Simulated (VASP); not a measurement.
Computed with PBEsol GGA, VASP's PBE PAW potentials (set 64) (plane waves; VASP).

The input files of a VASP run:

### INCAR
```
SYSTEM=BiOF
PREC=Accurate; ENCUT=520; LREAL=.FALSE.
LASPH=.TRUE.
EDIFF=1E-6; NELM=100; ALGO=Normal
LMAXMIX=4
ISMEAR=0; SIGMA=0.05
GGA=PS
IBRION=2; NSW=60; ISIF=3
EDIFFG=-0.02
LWAVE=.FALSE.; LCHARG=.FALSE.
```

**KPOINTS**
```
Automatic mesh
0
Gamma
6 6 4
0 0 0
```

**POSCAR**
```
BiOF
1.0
  3.7342312759   0.0000000000   0.0000000000
  0.0000000000   3.7342312759   0.0000000000
  0.0000000000   0.0000000000   6.1746860624
Bi O F
2 2 2
Cart
  3.7342312759   1.8671156380   4.8760508935
  1.8671156380   3.7342312759   1.2986351689
  0.0000000000   0.0000000000   0.0000000000
  1.8671156380   1.8671156380   0.0000000000
  1.8671156380   3.7342312759   4.0143788020
  0.0000000000   1.8671156380   2.1603072604
```

POTCAR, in this order: Bi_d O F (PBE.64 set). Program: vasp_std.

Output of the run:

### OUTCAR
```
 ion  position               nearest neighbor table
   1  0.000  0.500  0.790-   3 2.27   4 2.27   3 2.27   4 2.27   6 2.72   5 2.78   5 2.78   5 2.78
                             5 2.78   2 3.70   2 3.70   2 3.70   2 3.70
   2  0.500  0.000  0.210-   3 2.27   4 2.27   4 2.27   3 2.27   5 2.72   6 2.78   6 2.78   6 2.78
                             6 2.78   1 3.70   1 3.70   1 3.70   1 3.70
   3  0.000  0.000  0.000-   1 2.27   2 2.27   1 2.27   2 2.27
   4  0.500  0.500  0.000-   1 2.27   2 2.27   2 2.27   1 2.27
   5  0.500  0.000  0.650-   2 2.72   1 2.78   1 2.78   1 2.78   1 2.78
   6  0.000  0.500  0.350-   1 2.72   2 2.78   2 2.78   2 2.78   2 2.78
  LATTYP: Found a simple tetragonal cell.
 ALAT       =     3.7342312759
 C/A-ratio  =     1.6535360577
 Subroutine PRICEL returns:
 Original cell was already a primitive cell.
 Subroutine GETGRP returns: Found 16 space group operations
The static configuration has the point symmetry D_2d.
 The point group associated with its full space group is D_4h.
The dynamic configuration has the point symmetry D_2d.
 Subroutine INISYM returns: Found 16 space group operations
 Subroutine IBZKPT returns following result:
 Found     30 irreducible k-points:

 Following reciprocal coordinates:
            Coordinates               Weight
  0.000000  0.000000  0.000000      1.000000
...
```

OSZICAR:
```
       N       E                     dE             d eps       ncg     rms          rms(c)
DAV:   1     0.725598675710E+03    0.72560E+03   -0.29706E+04  1988   0.215E+03
DAV:   2     0.636824279809E+02   -0.66192E+03   -0.64747E+03  2189   0.585E+02
DAV:   3    -0.344756818095E+02   -0.98158E+02   -0.95801E+02  2285   0.223E+02
DAV:   4    -0.389565575390E+02   -0.44809E+01   -0.44557E+01  2282   0.500E+01
DAV:   5    -0.391246859657E+02   -0.16813E+00   -0.16790E+00  2716   0.970E+00    0.130E+01
DAV:   6    -0.340396447967E+02    0.50850E+01   -0.24555E+01  2976   0.476E+01    0.444E+00
DAV:   7    -0.340690033477E+02   -0.29359E-01   -0.27334E+00  2150   0.915E+00    0.278E+00
DAV:   8    -0.340393459793E+02    0.29657E-01   -0.49183E-01  2807   0.487E+00    0.938E-01
DAV:   9    -0.340213692420E+02    0.17977E-01   -0.14227E-01  3072   0.290E+00    0.310E-01
DAV:  10    -0.340212885514E+02    0.80691E-04   -0.16900E-02  2482   0.992E-01    0.925E-02
DAV:  11    -0.340218287768E+02   -0.54023E-03   -0.24370E-03  2763   0.390E-01    0.655E-02
DAV:  12    -0.340217972370E+02    0.31540E-04   -0.30755E-04  2819   0.141E-01    0.169E-02
DAV:  13    -0.340217972078E+02    0.29147E-07   -0.76688E-05  2608   0.818E-02    0.590E-03
DAV:  14    -0.340217972280E+02   -0.20144E-07   -0.53924E-06  2399   0.205E-02
   1 F= -.34021797E+02 E0= -.34021797E+02  d E =-.340218E+02
       N       E                     dE             d eps       ncg     rms          rms(c)
DAV:   1    -0.340237530921E+02   -0.19559E-02   -0.70731E-02  2240   0.288E+00    0.295E-01
DAV:   2    -0.340221435773E+02    0.16095E-02   -0.58896E-03  2216   0.695E-01    0.897E-02
DAV:   3    -0.340219195706E+02    0.22401E-03   -0.62658E-04  2487   0.390E-01    0.326E-02
DAV:   4    -0.340218982025E+02    0.21368E-04   -0.16533E-04  2906   0.171E-01    0.115E-02
DAV:   5    -0.340219014365E+02   -0.32340E-05   -0.25817E-05  2627   0.432E-02    0.517E-03
DAV:   6    -0.340219021876E+02   -0.75111E-06   -0.21576E-06  1593   0.157E-02
   2 F= -.34021902E+02 E0= -.34021902E+02  d E =-.104960E-03
       N       E                     dE             d eps       ncg     rms          rms(c)
DAV:   1    -0.340219268745E+02   -0.25438E-04   -0.90670E-04  2255   0.322E-01    0.340E-02
DAV:   2    -0.340219048956E+02    0.21979E-04   -0.78571E-05  2170   0.783E-02    0.987E-03
DAV:   3    -0.340219020792E+02    0.28164E-05   -0.79402E-06  2139   0.436E-02    0.364E-03
DAV:   4    -0.340219019682E+02    0.11100E-06   -0.17225E-06  1268   0.198E-02
   3 F= -.34021902E+02 E0= -.34021902E+02  d E =-.104740E-03
       N       E                     dE             d eps       ncg     rms          rms(c)
DAV:   1    -0.340220372223E+02   -0.13514E-03   -0.40322E-02  1995   0.132E+00    0.821E-02
DAV:   2    -0.340220642852E+02   -0.27063E-04   -0.15414E-03  2509   0.353E-01    0.477E-02
DAV:   3    -0.340220049617E+02    0.59323E-04   -0.10009E-04  2891   0.113E-01    0.123E-02
DAV:   4    -0.340220026869E+02    0.22748E-05   -0.25000E-05  2638   0.412E-02    0.299E-03
DAV:   5    -0.340220028442E+02   -0.15730E-06   -0.19059E-06  1526   0.112E-02
   4 F= -.34022003E+02 E0= -.34022003E+02  d E =-.100876E-03
```

OUTCAR:
```
------------------------ aborting loop because EDIFF is reached ----------------------------------------
  FORCE on cell =-STRESS in cart. coord.  units (eV):
  Direction    XX          YY          ZZ          XY          YZ          ZX
  --------------------------------------------------------------------------------------
  Total        0.0606358      0.0606358      0.0067402      0.0000000      0.0000000      0.0000000
  in kB        1.1305782      1.1305782      0.1256742      0.0000000      0.0000000      0.0000000
  external PRESSURE =       0.7956102 kB  Pullay stress =       0.0000000 kB
  volume of cell :       85.93
      direct lattice vectors                 reciprocal lattice vectors
     3.734141953  0.000000000 -0.000000000     0.267799139  0.000000000  0.000000000
     0.000000000  3.734141953  0.000000000     0.000000000  0.267799139  0.000000000
    -0.000000000  0.000000000  6.162508150     0.000000000  0.000000000  0.162271591
 POSITION                                       TOTAL-FORCE (eV/Angst)
 -----------------------------------------------------------------------------------
      3.73414      1.86707      4.86476         0.000000     -0.000000     -0.007550
      1.86707      0.00000      1.29775        -0.000000      0.000000      0.007550
      3.73414      3.73414     -0.00000        -0.000000     -0.000000      0.000000
      1.86707      1.86707     -0.00000        -0.000000     -0.000000      0.000000
      1.86707      0.00000      4.00472         0.000000     -0.000000     -0.014735
     -0.00000      1.86707      2.15778        -0.000000     -0.000000      0.014735
 -----------------------------------------------------------------------------------
    total drift:                                0.000000      0.000000      0.000000
  FREE ENERGIE OF THE ION-ELECTRON SYSTEM (eV)
  ---------------------------------------------------
  free  energy   TOTEN  =       -34.0220028442 eV

  energy  without entropy=      -34.0220028442  energy(sigma->0) =      -34.02200284

 reached required accuracy - stopping structural energy minimisation
```
(Selected blocks of OUTCAR.)

**CONTCAR**
```
BiOF
   1.00000000000000
     3.7341419526773358    0.0000000000000000   -0.0000000000000000
     0.0000000000000000    3.7341419526773358    0.0000000000000000
    -0.0000000000000000    0.0000000000000000    6.1625081498334264
  Bi              O               F
     2     2     2
Direct
     1.0000000000000000    0.5000000000000000    0.7894115973146258
     0.5000000000000000    0.0000000000000000    0.2105884026853741
     1.0000000000000000    1.0000000000000000    0.0000000000000000
     0.5000000000000000    0.5000000000000000    0.0000000000000000
     0.5000000000000000    0.0000000000000000    0.6498529200258139
     0.0000000000000000    0.5000000000000000    0.3501470799741861
```

The structure comes from a computed database's BiOF entry (P4/nmm); how it stands against other phases isn't given here. This run relaxes it. Symmetry was kept, so distortions that lower it aren't found. The start is the result of an earlier pass.
